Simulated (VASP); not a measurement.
AlN (space group Fm-3m): the band gap from VASP (plane waves, PAW) at several levels of theory. Gaps are without spin-orbit coupling. Each level names its cell: its own relaxed one, PBE's, or the starting one. A gap is the smallest over the k-mesh and a band path; hybrids may have named points in place of the path, and GW has the mesh alone.

```tsv
level	band gap (eV)
PBEsol (own cell)	4.54
r2SCAN (own cell)	5.56
HSE06 (starting cell)	5.79
```

The cell of the PBEsol (own cell) run:

Space group Fm-3m (No. 225); a = 4.0448 Å, b = 4.0448 Å, c = 4.0448 Å, α = 90.00°, β = 90.00°, γ = 90.00°

```json
[
 {"atom": "Al", "site": "4b", "symmetry": "m-3m", "x": "0.5000", "y": "0.5000", "z": "0.5000"},
 {"atom": "N", "site": "4a", "symmetry": "m-3m", "x": "0.0000", "y": "0.0000", "z": "0.0000"}
]
```
(The calculation used a cell of 2 atoms; values per cell refer to that cell.)

Only levels that ran to the end are used. Left out are those held back, those with too coarse a band path, GW runs whose mesh misses a band edge, hybrids' fits of cells that aren't cubic and levels without matching references; a question may draw on a part of the rest.

The structure comes from a computed database's AlN entry (Fm-3m); how it stands against other phases isn't given here.
